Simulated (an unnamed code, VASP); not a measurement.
**Hf (0001) in two plane-wave programs**

Wanted: the spread between two codes on one cell, functional and k mesh. The cell is taken from a series of runs on this material, whose earlier steps may have relaxed, scaled, displaced or heated it; both programs get it as it stands.

Main program and level: unnamed code; plane waves, with VASP 6.6.1 beside it; PBE.

### 1. The structure

The cell holds 9 atoms: 9 Hf. Cell: a = 3.200 Å, b = 3.200 Å, c = 38.250 Å, α = 90.0°, β = 90.0°, γ = 60.0°. Vacuum lies along c.

Coordinates:

```xyz
9
Lattice="3.2000 0.0000 0.0000 1.6000 2.7713 0.0000 0.0000 0.0000 38.2496" Properties=species:S:1:pos:R:3
Hf    0.0000    0.0000    9.0000
Hf    3.2000    1.8475   11.5312
Hf    0.0000    0.0000   14.0624
Hf    3.2000    1.8475   16.5936
Hf    0.0000    0.0000   19.1248
Hf    3.2000    1.8475   21.6560
Hf    0.0000    0.0000   24.1872
Hf    3.2000    1.8475   26.7184
Hf    0.0000    0.0000   29.2496
```

### 2. VASP: single point, PBE

A single point takes one fixed geometry, so differences don't come from the geometry; what else differs is listed under the comparison.

Lines of VASP's logs that name or quote its potential files are left out.

The input, INCAR:

```
SYSTEM = Hf
PREC = Accurate
ENCUT = 400
EDIFF = 1E-06
NELM = 120
ISMEAR = -1
SIGMA = 0.1
LREAL = .FALSE.
ALGO = Normal
GGA = PE
NBANDS = 55
LASPH = .TRUE.
LORBIT = 11
LWAVE = .FALSE.
LCHARG = .FALSE.
ISIF = 2
LDIPOL = .TRUE.
IDIPOL = 3
DIPOL = 0.5 0.5 0.5
LVHAR = .TRUE.
GGA_COMPAT = .FALSE.
NELMDL = -8
KPAR = 2
```

The input, POSCAR:

```
Hf
1.0
    3.2000000000      0.0000000000      0.0000000000
    1.6000000000      2.7712812921      0.0000000000
    0.0000000000      0.0000000000     38.2496000000
Hf
9
Direct
    0.0000000000      0.0000000000      0.2352965783
    0.6666666667      0.6666666667      0.3014724337
    0.0000000000      0.0000000000      0.3676482891
    0.6666666667      0.6666666667      0.4338241446
    0.0000000000      0.0000000000      0.5000000000
    0.6666666667      0.6666666667      0.5661758554
    0.0000000000      0.0000000000      0.6323517109
    0.6666666667      0.6666666667      0.6985275663
    0.0000000000      0.0000000000      0.7647034217
```

The input, KPOINTS:

```
Automatic mesh
0
Gamma
18 18 1
0 0 0
```

The projector-augmented-wave data sets are Hf_pv (PBE family, release 64).

Started as:

```sh
mpirun -np 2 vasp_std
```

Numbers of over 12 decimals in the logs are rounded to 6 here.

The log of the run:

```text
[banner, memory and clock lines left out]
running    2 mpi-ranks, on    1 nodes
 distrk:  each k-point on    1 cores,    2 groups
 distr:  one band on    1 cores,    1 groups

 POSCAR found type information on POSCAR Hf
 POSCAR found :  1 types and       9 ions
 LDA part: xc-table for (Slater+PW92), standard interpolation
 POSCAR, INCAR and KPOINTS ok, starting setup
 FFT: planning ... GRIDC
 FFT: planning ... GRID_SOFT
 FFT: planning ... GRID
 WAVECAR not read
 entering main loop
       N       E                     dE             d eps       ncg     rms          rms(c)
DAV:   1     0.363546094010E+03    0.36355E+03   -0.45336E+04  5398   0.120E+03
DAV:   2    -0.618082051352E+02   -0.42535E+03   -0.41179E+03  4765   0.319E+02
DAV:   3    -0.913056597590E+02   -0.29497E+02   -0.28136E+02  5596   0.551E+01
DAV:   4    -0.928296664049E+02   -0.15240E+01   -0.14565E+01  5748   0.115E+01
DAV:   5    -0.929121002576E+02   -0.82434E-01   -0.80005E-01  5644   0.217E+00
DAV:   6    -0.929182268711E+02   -0.61266E-02   -0.60447E-02  5820   0.496E-01
DAV:   7    -0.929187166924E+02   -0.48982E-03   -0.48605E-03  5592   0.116E-01
DAV:   8    -0.929187763948E+02   -0.59702E-04   -0.59308E-04  5804   0.288E-02    0.139E+02
DAV:   9    -0.177592828370E+03   -0.84674E+02   -0.63719E+02  6328   0.594E+01    0.123E+02
DAV:  10    -0.528422072857E+03   -0.35083E+03   -0.99334E+03  6514   0.100E+02    0.140E+02
DAV:  11    -0.162091596614E+03    0.36633E+03   -0.12532E+03  5300   0.117E+02    0.105E+02
DAV:  12    -0.155042963011E+03    0.70486E+01   -0.33712E+02  5765   0.463E+01    0.853E+01
DAV:  13    -0.124910200790E+03    0.30133E+02   -0.17071E+02  5676   0.248E+01    0.650E+01
DAV:  14    -0.109755183877E+03    0.15155E+02   -0.47649E+01  5461   0.139E+01    0.615E+01
[...]
DAV:  97    -0.874402126214E+02   -0.73815E-05   -0.13045E-06  2972   0.426E-03    0.711E-03
DAV:  98    -0.874402188036E+02   -0.61822E-05   -0.65091E-07  2656   0.334E-03    0.462E-03
DAV:  99    -0.874402250845E+02   -0.62809E-05   -0.43220E-07  2660   0.248E-03    0.394E-03
DAV: 100    -0.874402286880E+02   -0.36035E-05   -0.22627E-07  2558   0.183E-03    0.300E-03
DAV: 101    -0.874402314854E+02   -0.27974E-05   -0.21212E-07  2559   0.128E-03    0.133E-03
DAV: 102    -0.874402325117E+02   -0.10263E-05   -0.58236E-08  2487   0.762E-04    0.222E-03
DAV: 103    -0.874402338197E+02   -0.13080E-05   -0.32150E-08  2441   0.673E-04    0.119E-03
DAV: 104    -0.874402345312E+02   -0.71153E-06   -0.23172E-08  2434   0.469E-04
   1 F= -.87440235E+02 E0= -.87268799E+02  d E =-.342870E+00
```

Hardware: 2 MPI ranks of AMD EPYC 9R14 (Zen 4), shared host.

From OUTCAR (step 2):

```text
ion  position               nearest neighbor table
   1  0.000  0.000  0.235-   2 3.13   2 3.13   2 3.13
   2  0.667  0.667  0.301-   1 3.13   3 3.13   1 3.13   3 3.13   1 3.13   3 3.13
   3  0.000  0.000  0.368-   2 3.13   2 3.13   2 3.13   4 3.13   4 3.13   4 3.13
   4  0.667  0.667  0.434-   5 3.13   5 3.13   5 3.13   3 3.13   3 3.13   3 3.13
   5  0.000  0.000  0.500-   4 3.13   6 3.13   4 3.13   6 3.13   4 3.13   6 3.13
   6  0.667  0.667  0.566-   5 3.13   5 3.13   5 3.13   7 3.13   7 3.13   7 3.13
   7  0.000  0.000  0.632-   8 3.13   8 3.13   8 3.13   6 3.13   6 3.13   6 3.13
   8  0.667  0.667  0.699-   9 3.13   7 3.13   9 3.13   7 3.13   9 3.13   7 3.13
   9  0.000  0.000  0.765-   8 3.13   8 3.13   8 3.13

  LATTYP: Found a hexagonal cell.
 ALAT       =     3.2000000000
 C/A-ratio  =    11.9530000000

 Subroutine GETGRP returns: Found 12 space group operations
 (whereof 12 operations were pure point group operations)

The static configuration has the point symmetry D_3h.

 Found     37 irreducible k-points:

   k-points           NKPTS =     37   k-points in BZ     NKDIM =     37   number of bands    NBANDS=     55

   dimension x,y,z NGX =    24 NGY =   24 NGZ =  250
   dimension x,y,z NGXF=    48 NGYF=   48 NGZF=  500

   ENCUT  =  400.0 eV  29.40 Ry    5.42 a.u.   5.22  5.22 62.38*2*pi/ulx,y,z

   NELECT =      90.0000    total number of electrons

 k-points in reciprocal lattice and weights: Automatic mesh
   0.00000000  0.00000000  0.00000000       0.003
   0.05555556  0.00000000  0.00000000       0.019
   0.11111111  0.00000000  0.00000000       0.019
   0.16666667  0.00000000  0.00000000       0.019
   0.22222222  0.00000000  0.00000000       0.019
   0.27777778 -0.00000000  0.00000000       0.019
   0.33333333 -0.00000000  0.00000000       0.019
   0.38888889 -0.00000000  0.00000000       0.019
   0.44444444  0.00000000  0.00000000       0.019
[...]
-0.38888889  0.27777778  0.00000000       0.037
  -0.33333333  0.33333333  0.00000000       0.006

 dipolmoment           0.000000      0.000000     -0.000000 electrons x Angstroem

 average (electrostatic) potential at core
       1 -41.4589       2 -41.0072       3 -41.0360       4 -41.0831       5 -41.0746
       6 -41.0831       7 -41.0360       8 -41.0072       9 -41.4589

 E-fermi :   1.2222

 k-point     1 :       0.0000    0.0000    0.0000
  band No.  band energies     occupation
    ...
     34      -2.9834      2.00000
     35      -2.6340      2.00000
     36      -2.4876      2.00000
     37       1.1351      1.40991
     38       1.1394      1.39171
     39       1.3608      0.40009
     40       1.3646      0.38798
     41       1.6484      0.02781
     42       1.6894      0.01853
     43       1.8356      0.00433
    ...

 k-point     2 :       0.0556    0.0000    0.0000
  band No.  band energies     occupation
    ...
     36      -2.3942      2.00000
     37       1.0860      1.59210
     38       1.0965      1.55698
     39       1.2636      0.79578
     40       1.3027      0.61784
     41       1.5396      0.08034
     42       1.6421      0.02956
     43       1.7285      0.01257
     44       2.0595      0.00046
     45       2.1127      0.00027
    ...

 k-point     3 :       0.1111    0.0000    0.0000
  band No.  band energies     occupation
    ...
     37       0.8639      1.94591
     38       0.9076      1.91750
     39       1.0411      1.71896
     40       1.1865      1.17667
     41       1.2926      0.66193
     42       1.4145      0.25497
     43       1.5773      0.05580
     44       1.7124      0.01475
     45       1.7963      0.00640
     46       1.8732      0.00297
    ...

  Total       -2.3035859     -2.3035859     -2.5202628      0.0000000     -0.0000000      0.0000000
  in kB      -10.8807169    -10.8807169    -11.9041645      0.0000000     -0.0000000      0.0000000
  external PRESSURE =     -11.2218661 kB  Pullay stress =       0.0000000 kB

  energy-cutoff  :      400.00
  volume of cell :      339.20
      direct lattice vectors                 reciprocal lattice vectors
     3.200000000  0.000000000  0.000000000     0.312500000 -0.180421959  0.000000000
     1.600000000  2.771281292  0.000000000     0.000000000  0.360843918  0.000000000
     0.000000000  0.000000000 38.249600000     0.000000000  0.000000000  0.026144064

 POSITION                                       TOTAL-FORCE (eV/Angst)
 -----------------------------------------------------------------------------------
      0.00000      0.00000      9.00000        -0.000000     -0.000000      0.592392
      3.20000      1.84752     11.53120        -0.000000     -0.000000     -0.710806
      0.00000      0.00000     14.06240        -0.000000     -0.000000      0.125293
      3.20000      1.84752     16.59360         0.000000      0.000000     -0.006950
      0.00000      0.00000     19.12480        -0.000000      0.000000      0.000000
      3.20000      1.84752     21.65600         0.000000      0.000000      0.006950
      0.00000      0.00000     24.18720        -0.000000     -0.000000     -0.125293
      3.20000      1.84752     26.71840        -0.000000      0.000000      0.710806
      0.00000      0.00000     29.24960        -0.000000     -0.000000     -0.592392
 -----------------------------------------------------------------------------------
    total drift:                               -0.000000     -0.000000     -0.000000

  FREE ENERGIE OF THE ION-ELECTRON SYSTEM (eV)
  ---------------------------------------------------
  free  energy   TOTEN  =       -87.4402345312 eV

  energy  without entropy=      -87.0973643692  energy(sigma->0) =      -87.26879945

 vacuum level on the upper side and lower side of the slab         5.583         5.583

 total charge
# of ion       s       p       d       tot
------------------------------------------
    1        0.409   6.261   1.486   8.156
    2        0.391   6.387   1.538   8.316
    3        0.394   6.384   1.545   8.324
    4        0.393   6.381   1.544   8.319
    5        0.393   6.384   1.544   8.320
    6        0.393   6.381   1.544   8.319
    7        0.394   6.384   1.545   8.324
    8        0.391   6.387   1.538   8.316
    9        0.409   6.261   1.486   8.156
--------------------------------------------------
tot          3.567  57.212  13.770  74.549

[... 3 further parts left out ...]
```

### 3. The unnamed code: single point, PBE

The unnamed code runs on its default PAW (the set named soft_2) files.

The same cell, functional, mesh and smearing now go to the unnamed code, which takes its cutoff from its data sets.

The input, input.yaml:

```yaml
crystal:
  lattice:
    - [3.2, 0.0, 0.0]
    - [1.6, 2.7712812921, 0.0]
    - [0.0, 0.0, 38.2496]
  atoms:
    - { symbol: Hf, position: [0.0, 0.0, 0.2352965783] }
    - { symbol: Hf, position: [0.6666666667, 0.6666666667, 0.3014724337] }
    - { symbol: Hf, position: [0.0, 0.0, 0.3676482891] }
    - { symbol: Hf, position: [0.6666666667, 0.6666666667, 0.4338241446] }
    - { symbol: Hf, position: [0.0, 0.0, 0.5] }
    - { symbol: Hf, position: [0.6666666667, 0.6666666667, 0.5661758554] }
    - { symbol: Hf, position: [0.0, 0.0, 0.6323517109] }
    - { symbol: Hf, position: [0.6666666667, 0.6666666667, 0.6985275663] }
    - { symbol: Hf, position: [0.0, 0.0, 0.7647034217] }
kpoints:
  mp_grid: { grid: [18, 18, 1] }
hamiltonian:
  xc: pbe
scf:
  occupations: { method: fermi_dirac, width: 0.1 }
  convergence: { dr2_threshold: 1.0e-10 }
efield:
  axis: 3
  dipole_correction: true
  ramp_position: 0.97
  ramp_width: 0.06
  amplitude: 0
output:
  forces: true
  write_potential: true
  write_density: true
  volumetric_format: npy
```

Started as:

```sh
dft run input.yaml --threads 4 --pin off --max-ram 6144MiB --backend cpu --events-out ev --progress --plain --runs-dir out
```

The log of the run:

```text
Engine: dft, x86_64-unknown-linux-gnu
Pseudopotentials: kind: paw
Pseudopotential: Hf, paw, valence charge 26, recommended cutoff 420 eV (normal), Hf.paw
Functional definition: PBE
  parameter kappa = 0.804
  parameter beta = 0.066725
  exchange = pbe_x(kappa = kappa, mu = beta*pi^2/3)
  correlation = pbe_c(beta = beta)
Crystal: 9 atoms, lattice volume = 339.201 Å³
Basis set: ecut = 420 eV, 6739 PW (Γ), exchange–correlation on 48×48×512 points (8 copies of the dense FFT grid, shifted against one another)
Bands: 141, of which v1, the nominal top of the filled ones, is band 117 counted from 1 (116 counted from 0)
Symmetry: 6 space group operations
k-points: 37 of 324 (time reversal used)
Non-local potential: Hf, projectors of the file, l = 0: 3, l = 1: 2, l = 2: 2, l = 3: 3
PAW form: soft (Blöchl's): semilocal exchange-correlation on the pseudo side does not see the compensation charge
PAW one-centre angular grid: Hf, 590 points (default); XC on 64 Gauss nodes
Initial density: superposition of atomic densities (neutral atoms: chi_scale 0, normalization atom), corrected by the library's trained network
Initial wavefunctions: pseudopotential atomic-orbital guess
Functional: x = pbe(κ = 0.804, μ = 0.219515), c = pbe(β = 0.066725)
SCF iter   1: F=—  HF=-141490.686078 eV  |F-HF|=—  |Δ(HF+E_count)|=         —  Δρ=1.10e-2  dr2=4.01e1  ethr=1.77e-3  p=0.000 e·Å  D=3.42e-13 V/Å  ΔV_dip=-0.00 eV  dr2_dipole=3.52e-6  V_vac-E_F(+/−)=4.66/4.66 eV  ⟨swp⟩=5.2  Hψ=16250  notcnv=0  defer=97
efield: sawtooth ramp at fractional position 0.9700 (set: `efield.ramp_position`, or a place that a band, a saddle search or an elastic batch's reference lends), width 0.0600; the density the first Hamiltonian is built on has a dipole p = 0.000 e·Å; the dipole correction subtracts the counter field D = 3.42e-13 V/Å, which shifts the + side's vacuum level by -0.00 eV against the − side's; the planar-averaged density in the ramp window peaks in size at 4.6e-5 e/Å³
preconditioner: auto → LDOS  [metal: Δε(μ)=0.007 eV  Ē_g=17.149 eV  σ=0.100 eV  W_gap=0.02  n_scr=120 (ndim 8)  ℏωp=29.6 eV  f_vac=0.381  D(μ)=11.45/eV (n_scr^D=96)  β→1.0]
SCF iter   2: F=—  HF=-141490.395753 eV  |F-HF|=—  |Δ(HF+E_count)|=   2.90e-1  Δρ=2.55e-3  dr2=3.29e-1  ethr=1.77e-3  p=0.000 e·Å  D=1.36e-5 V/Å  ΔV_dip=-0.00 eV  dr2_dipole=2.72e-6  V_vac-E_F(+/−)=4.29/4.29 eV  ⟨swp⟩=2.0  Hψ=6500  notcnv=0  defer=130
SCF iter   3: F=—  HF=-141490.388307 eV  |F-HF|=—  |Δ(HF+E_count)|=   7.45e-3  Δρ=1.45e-3  dr2=3.85e-2  ethr=1.40e-4  p=0.000 e·Å  D=1.94e-6 V/Å  ΔV_dip=-0.00 eV  dr2_dipole=9.07e-8  V_vac-E_F(+/−)=4.37/4.37 eV  ⟨swp⟩=2.0  Hψ=9064  notcnv=0  defer=133
SCF iter   4: F=—  HF=-141490.385304 eV  |F-HF|=—  |Δ(HF+E_count)|=   3.00e-3  Δρ=2.77e-4  dr2=3.22e-4  ethr=1.64e-5  p=0.000 e·Å  D=2.33e-6 V/Å  ΔV_dip=-0.00 eV  dr2_dipole=4.11e-8  V_vac-E_F(+/−)=4.35/4.35 eV  ⟨swp⟩=2.0  Hψ=9779  notcnv=0  defer=133
SCF iter   5: F=—  HF=-141490.385354 eV  |F-HF|=—  |Δ(HF+E_count)|=   4.99e-5  Δρ=1.20e-4  dr2=5.27e-5  ethr=1.38e-7  p=0.000 e·Å  D=1.33e-6 V/Å  ΔV_dip=-0.00 eV  dr2_dipole=5.00e-8  V_vac-E_F(+/−)=4.36/4.36 eV  ⟨swp⟩=2.8  Hψ=9535  notcnv=0  defer=133
SCF iter   6: F=—  HF=-141490.385382 eV  |F-HF|=—  |Δ(HF+E_count)|=   2.84e-5  Δρ=5.36e-5  dr2=1.83e-5  ethr=2.25e-8  p=0.000 e·Å  D=7.54e-7 V/Å  ΔV_dip=-0.00 eV  dr2_dipole=1.69e-8  V_vac-E_F(+/−)=4.36/4.36 eV  ⟨swp⟩=2.1  Hψ=9330  notcnv=0  defer=133
SCF iter   7: F=—  HF=-141490.385386 eV  |F-HF|=—  |Δ(HF+E_count)|=   3.81e-6  Δρ=1.90e-5  dr2=1.86e-6  ethr=7.84e-9  p=0.000 e·Å  D=3.70e-7 V/Å  ΔV_dip=-0.00 eV  dr2_dipole=3.55e-10  V_vac-E_F(+/−)=4.36/4.36 eV  ⟨swp⟩=2.0  Hψ=9303  notcnv=0  defer=129
SCF iter   8: F=—  HF=-141490.385388 eV  |F-HF|=—  |Δ(HF+E_count)|=   1.72e-6  Δρ=7.93e-6  dr2=5.85e-7  ethr=7.96e-10  p=0.000 e·Å  D=1.96e-7 V/Å  ΔV_dip=-0.00 eV  dr2_dipole=2.29e-10  V_vac-E_F(+/−)=4.36/4.36 eV  ⟨swp⟩=2.2  Hψ=9517  notcnv=0  defer=129
SCF iter   9: F=—  HF=-141490.385388 eV  |F-HF|=—  |Δ(HF+E_count)|=   2.05e-7  Δρ=2.71e-6  dr2=3.28e-8  ethr=2.50e-10  p=0.000 e·Å  D=1.02e-7 V/Å  ΔV_dip=-0.00 eV  dr2_dipole=8.50e-13  V_vac-E_F(+/−)=4.36/4.36 eV  ⟨swp⟩=2.0  Hψ=8240  notcnv=0  defer=129
SCF iter  10: F=—  HF=-141490.385388 eV  |F-HF|=—  |Δ(HF+E_count)|=   3.61e-8  Δρ=1.27e-6  dr2=1.69e-8  ethr=1.40e-11  p=0.000 e·Å  D=5.51e-8 V/Å  ΔV_dip=-0.00 eV  dr2_dipole=1.24e-11  V_vac-E_F(+/−)=4.36/4.36 eV  ⟨swp⟩=2.3  Hψ=10011  notcnv=0  defer=129
SCF iter  11: F=—  HF=-141490.385388 eV  |F-HF|=—  |Δ(HF+E_count)|=   2.85e-9  Δρ=5.49e-7  dr2=2.18e-9  ethr=7.24e-12  p=0.000 e·Å  D=3.22e-8 V/Å  ΔV_dip=-0.00 eV  dr2_dipole=3.95e-13  V_vac-E_F(+/−)=4.36/4.36 eV  ⟨swp⟩=2.0  Hψ=9161  notcnv=0  defer=129
[...]
SCF converged after 14 iterations
Free energy (F): -141490.385388 eV
Harris-Foulkes:  -141490.385388 eV  (|F-HF|=2.91e-10)
Internal energy: -141490.042119 eV  (E = F + TS)
E sigma→0 (E₀):  -141490.213754 eV
Entropy (-TS):   -0.343269 eV (-38.141 meV/atom)
Fermi energy:    10.118514 eV
Dipole field:    D = 0.000000 V/Å  (p = 0.000001 e·Å, saw-weighted, corrected)
Work function:   Φ+ = 4.3596 eV   Φ− = 4.3596 eV
Levels:          The Fermi level and band energies are counted from a zero that moves with the ramp; work functions are not
--- Per-component energies (eV) ---
  E_band       = -1967.029440
  E_kinetic    = 3812.438907
  E_local      = -636549.765998  (includes V_loc(G=0)·N_el)
  E_nonlocal   = -11199.759583
  E_hartree    = 315781.037679
  E_xc         = -2697.919737
  E_vxc        = -2391.488647  (∫ρ·V_xc dr)
  E_paw        = -62349.061049  (= ΣΔE_a)
  E_vpaw       = 12799.470304  (= ΣTr[D̂ρ^β])
  E_aug_tail   = -0.000011  (compensation charges beyond the density's cutoff)
  E_efield     = 0.000000  (sawtooth field / dipole correction)
  E_vefield    = 0.000000  (∫n·V_field dr)
  E_ewald      = 251712.987673
  E_smearing   = -0.343269  (= −TS)
  E_closure    = 0.000000  (closes the sum)
  Σ components = -141490.385388   (vs F -141490.385388, Δ=0.00e0)
--- Forces (eV/Å), atoms counted from 1 ---
  atom   1  Hf     0.00000000    -0.00000000     0.55553484
  atom   2  Hf    -0.00000000     0.00000000    -0.70142356
  atom   3  Hf    -0.00000000    -0.00000000     0.12575784
  atom   4  Hf     0.00000000     0.00000000    -0.00813371
  atom   5  Hf    -0.00000000    -0.00000000     0.00000002
  atom   6  Hf     0.00000000     0.00000000     0.00813369
  atom   7  Hf     0.00000000    -0.00000000    -0.12575786
  atom   8  Hf     0.00000000     0.00000000     0.70142351
  atom   9  Hf    -0.00000000    -0.00000000    -0.55553481
  max |Σ_I F_I| component: 4.30e-8 eV/Å
--- Band table (eV; the first three rows and the last of 37) ---
  k-point 0: bands = [... 113 lower, 10.5857, 10.7259, 10.9756, 11.1307, 11.1307, 11.1314, 11.1314, 11.2543, ... 20 higher]
  k-point 1: bands = [... 113 lower, 10.5380, 10.6203, 10.9542, 11.0024, 11.0083, 11.0762, 11.1072, 11.1995, ... 20 higher]
  k-point 2: bands = [... 113 lower, 10.3067, 10.4752, 10.6065, 10.6897, 10.7653, 10.8800, 10.9312, 11.1041, ... 20 higher]
  k-point 36: bands = [... 113 lower, 8.7609, 9.0837, 9.0838, 9.9565, 10.0115, 10.0257, 10.1650, 10.2146, ... 20 higher]
```

Run time: 54 s. Hardware: 4 threads of Intel Xeon Platinum 8488C (Sapphire Rapids), shared host; peak memory 2 GiB.

### 4. Side by side

Known differences besides the potentials themselves: the data sets hold 234 valence electrons in the unnamed code (on its default PAW (the set named soft_2) files) and 90 in VASP; the cutoff is 420 eV in the unnamed code and 400 eV in VASP. Total energies have different zeros and are not compared.

Compared:

```tsv
quantity	unnamed code	VASP	difference
work function, lower of the two faces (eV)	4.36	4.36	0.00
work function, higher of the two faces (eV)	4.36	4.36	0.00
```

Forces (eV/Å; atoms numbered as in POSCAR):

```tsv
atom	unnamed code x, y, z	VASP x, y, z
Hf1	0.000, 0.000, 0.556	0.000, 0.000, 0.592
Hf2	0.000, 0.000, -0.701	0.000, 0.000, -0.711
Hf3	0.000, 0.000, 0.126	0.000, 0.000, 0.125
Hf4	0.000, 0.000, -0.008	0.000, 0.000, -0.007
Hf5	0.000, 0.000, 0.000	0.000, 0.000, 0.000
Hf6	0.000, 0.000, 0.008	0.000, 0.000, 0.007
Hf7	0.000, 0.000, -0.126	0.000, 0.000, -0.125
Hf8	0.000, 0.000, 0.701	0.000, 0.000, 0.711
Hf9	0.000, 0.000, -0.556	0.000, 0.000, -0.592
```

The forces differ by 10 meV/Å r.m.s., which is 4.1 % of the r.m.s. force of 0.254 eV/Å (both taken over all components). Where the cell holds vacuum, a pressure given here is an average over it and none of the material.

### 5. Results

| Item | Value |
| --- | --- |
| r.m.s. force difference (single point, PBE) | 4.1 % of the r.m.s. force |

The r.m.s. force difference is 4.1 % of the r.m.s. force (single point, PBE), beyond the 3 % picked in this series as the mark of a large difference. The data sets hold unlike numbers of valence electrons (234 in the unnamed code and 90 in VASP), so part of the differences may come from the potentials. Such differences can come from data sets, numerical settings and the points named under the comparisons, not from the functional's error against experiment.

[Lines on the potential files, build, host, timing and source positions are cut from VASP's logs without a mark.]

[Logs are printed without paths, hosts, clocks, repeated set-up lines and the standing remarks that a program may print on its own settings, such as how far it seeks lower states.]

[Hosts, paths, dates, database ids (printed as entryN), source tags and the programs' standing remarks are cut or masked in the printed files.]

[VASP runs that did not converge can be left out without a line of their own.]
